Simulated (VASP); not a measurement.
All values below come from PBE GGA, VASP's PBE PAW potentials (set 64) (plane waves; VASP).

A VASP calculation is set up with these files.

### KPOINTS
```
kpoints
0
Gamma
 5 6 1
```

### INCAR
```
# general
SYSTEM =Ta16Cl
PREC   =Normal
ENCUT  =400
LREAL  =F
LASPH  =T

# electronic loop
EDIFF  =1E-6
NELM   =100
NELMIN =4
ALGO   =Normal
LMAXMIX=6

# smearing
ISMEAR =1
SIGMA  =0.1

# functional
GGA    =PE

# output
LWAVE  =F
LCHARG =F
LORBIT =11
LVHAR  =T

# other
LDIPOL =T
IDIPOL =3
DIPOL  =0.5 0.5 0.5
```

### POSCAR
```
Ta16Cl
6.6175640
  0.9999999524   0.0000000000   0.0000000000
  0.4999999762   0.7071067845   0.0000000000
  0.0000000000   0.0000000000   3.1818721213
Ta Cl
16 1
Direct
  0.7503180308   0.4993639383   0.3359683439
  0.2496819692   0.5006360617   0.3359683439
  0.7501781466   0.0000000000   0.3359853912
  0.2498218534   0.0000000000   0.3359853912
  0.0000000000   0.0000000000   0.4425083579
  0.5000000000   0.0000000000   0.4427469336
  0.0000000000   0.5000000000   0.4426920726
  0.5000000000   0.5000000000   0.4426920726
  0.7513020667   0.4973958665   0.5572287339
  0.2486979333   0.5026041335   0.5572287339
  0.7483541862   0.0000000000   0.5564435944
  0.2516458138   0.0000000000   0.5564435944
  0.0000000000   0.0000000000   0.6763996117
  0.5000000000   0.0000000000   0.6618989406
  0.0000000000   0.5000000000   0.6644058195
  0.5000000000   0.5000000000   0.6644058195
  0.0000000000   0.0000000000   0.7871922450
```

POTCAR, in this order: Ta Cl (PBE.64 set). Program: vasp_std. Read from the step before: WAVECAR.

Output

File OSZICAR:
```
       N       E                     dE             d eps       ncg     rms          rms(c)
DAV:   1    -0.184721721585E+03   -0.18472E+03   -0.13381E-02  3188   0.310E-01    0.256E-01
DAV:   2    -0.185237916879E+03   -0.51620E+00   -0.21852E+00  3152   0.403E+00    0.312E+00
DAV:   3    -0.184713329563E+03    0.52459E+00   -0.23171E+00  3272   0.359E+00    0.127E-01
DAV:   4    -0.184718055143E+03   -0.47256E-02   -0.50280E-02  2524   0.511E-01    0.614E-02
DAV:   5    -0.184718157381E+03   -0.10224E-03   -0.38262E-03  2592   0.158E-01    0.394E-02
DAV:   6    -0.184718136333E+03    0.21048E-04   -0.38901E-04  2496   0.562E-02    0.284E-02
DAV:   7    -0.184718136464E+03   -0.13167E-06   -0.47098E-05  2784   0.185E-02    0.236E-02
DAV:   8    -0.184718130993E+03    0.54709E-05   -0.56716E-06  1616   0.766E-03    0.195E-02
DAV:   9    -0.184718125751E+03    0.52422E-05   -0.14005E-05  2200   0.994E-03    0.899E-03
DAV:  10    -0.184718125926E+03   -0.17458E-06   -0.16704E-06  1160   0.417E-03
   1 F= -.18471813E+03 E0= -.18471948E+03  d E =0.405909E-02
```

### OUTCAR
```
------------------------ aborting loop because EDIFF is reached ----------------------------------------
  FORCE on cell =-STRESS in cart. coord.  units (eV):
  Direction    XX          YY          ZZ          XY          YZ          ZX
  --------------------------------------------------------------------------------------
  Total      -12.4363705    -12.0088551     -8.0223275      0.0000000      0.0000000      0.0000000
  in kB      -30.5592070    -29.5086968    -19.7128227      0.0000000      0.0000000      0.0000000
  external PRESSURE =     -26.5935755 kB  Pullay stress =       0.0000000 kB
  volume of cell :      652.02
      direct lattice vectors                 reciprocal lattice vectors
     6.617563685  0.000000000  0.000000000     0.151113015 -0.106853032  0.000000000
     3.308781843  4.679324401  0.000000000     0.000000000  0.213706064  0.000000000
     0.000000000  0.000000000 21.056242402     0.000000000  0.000000000  0.047491854
 POSITION                                       TOTAL-FORCE (eV/Angst)
 -----------------------------------------------------------------------------------
      6.61756      2.33669      7.07423        -0.000000     -0.032698      0.217355
      3.30878      2.34264      7.07423         0.000000      0.032698      0.217355
      4.96435      0.00000      7.07459        -0.063735      0.000000      0.153832
      1.65321      0.00000      7.07459         0.063735      0.000000      0.153832
      0.00000      0.00000      9.31756         0.000000      0.000000      0.296494
      3.30878      0.00000      9.32259         0.000000      0.000000      0.006073
      1.65439      2.33966      9.32143        -0.000000      0.000000      0.157169
      4.96317      2.33966      9.32143         0.000000      0.000000      0.157169
      6.61756      2.32748     11.73314         0.000000      0.065793     -0.073377
      3.30878      2.35185     11.73314         0.000000     -0.065793     -0.073377
      4.95228      0.00000     11.71661         0.002098     -0.000000      0.079226
      1.66528      0.00000     11.71661        -0.002098      0.000000      0.079226
      0.00000      0.00000     14.24243         0.000000      0.000000      0.187819
      3.30878      0.00000     13.93710         0.000000      0.000000     -0.570125
      1.65439      2.33966     13.98989         0.000000      0.000000     -0.504037
      4.96317      2.33966     13.98989         0.000000      0.000000     -0.504037
      0.00000      0.00000     16.57531         0.000000      0.000000      0.019403
 -----------------------------------------------------------------------------------
    total drift:                               -0.000006     -0.000009     -0.003484
  FREE ENERGIE OF THE ION-ELECTRON SYSTEM (eV)
  ---------------------------------------------------
  free  energy   TOTEN  =      -184.7181259258 eV

  energy  without entropy=     -184.7221850152  energy(sigma->0) =     -184.71947896

 total charge

# of ion       s       p       d       tot
------------------------------------------
    1        0.721   0.509   3.275   4.505
    2        0.721   0.509   3.275   4.505
    3        0.721   0.509   3.276   4.505
    4        0.721   0.509   3.276   4.505
    5        0.711   0.744   3.308   4.763
    6        0.714   0.735   3.326   4.775
    7        0.711   0.739   3.313   4.763
    8        0.711   0.739   3.313   4.763
    9        0.707   0.726   3.314   4.747
   10        0.707   0.726   3.314   4.747
   11        0.701   0.719   3.277   4.697
   12        0.701   0.719   3.277   4.697
   13        0.699   0.589   3.270   4.557
   14        0.725   0.508   3.315   4.548
   15        0.719   0.519   3.252   4.489
   16        0.719   0.519   3.252   4.489
   17        1.607   3.491   0.000   5.098
--------------------------------------------------
tot         13.014  13.509  52.631  79.154
```
(Selected blocks of OUTCAR.)

**OUTCAR**
```
 val. band max:        0.3242364779   @ k =   0.0000   0.3333   0.0000

 cond. band min:       0.3260344101   @ k =   0.2000   0.3333   0.0000


 Fermi energy:         0.3258905200

 k-point     1 :       0.0000    0.0000    0.0000
  band No.  band energies     occupation
      1     -15.2378      2.00000
      2      -7.1364      2.00000
      3      -6.0789      2.00000
      4      -4.7699      2.00000
      5      -4.3085      2.00000
      6      -4.1106      2.00000
      7      -3.8021      2.00000
      8      -3.7733      2.00000
      9      -3.7130      2.00000
     10      -3.6854      2.00000
     11      -3.5997      2.00000
     12      -3.5171      2.00000
     13      -3.4212      2.00000
     14      -3.2394      2.00000
     15      -3.1041      2.00000
     16      -2.9484      2.00000
     17      -2.9229      2.00000
     18      -2.9192      2.00000
     19      -2.8956      2.00000
     20      -2.8270      2.00000
     21      -2.7691      2.00000
     22      -2.1105      2.00000
     23      -1.1779      2.00000
     24      -1.1624      2.00000
     25      -1.1563      2.00000
     26      -1.1448      2.00000
     27      -1.1407      2.00000
     28      -1.0099      2.00000
     29      -0.9939      2.00000
     30      -0.9344      2.00000
     31      -0.8735      2.00000
     32      -0.7809      2.00000
     33      -0.7302      2.00000
     34      -0.3027      2.00000
     35      -0.1862      2.00000
     36       0.0849      2.00343
     37       0.0967      2.00558
     38       0.2097      2.06959
     39       0.2626      1.86830
     40       0.3060      1.32917
     41       0.3928      0.10287
     42       0.6257     -0.00019
     43       0.7153     -0.00000
     44       0.7886     -0.00000
     45       1.0197     -0.00000
     46       1.3445     -0.00000
     47       1.5283     -0.00000
     48       1.5523     -0.00000
     49       1.5752     -0.00000
     50       1.6982     -0.00000
     51       1.7375     -0.00000
...
```

The run did not end as a converged relaxation.  Unless said otherwise, spin-orbit coupling is left out, though it shifts the bands of the heavy elements here.

The cell is a thin slab with vacuum, built from Ta (bcc): (110) face, Cl adsorbed.
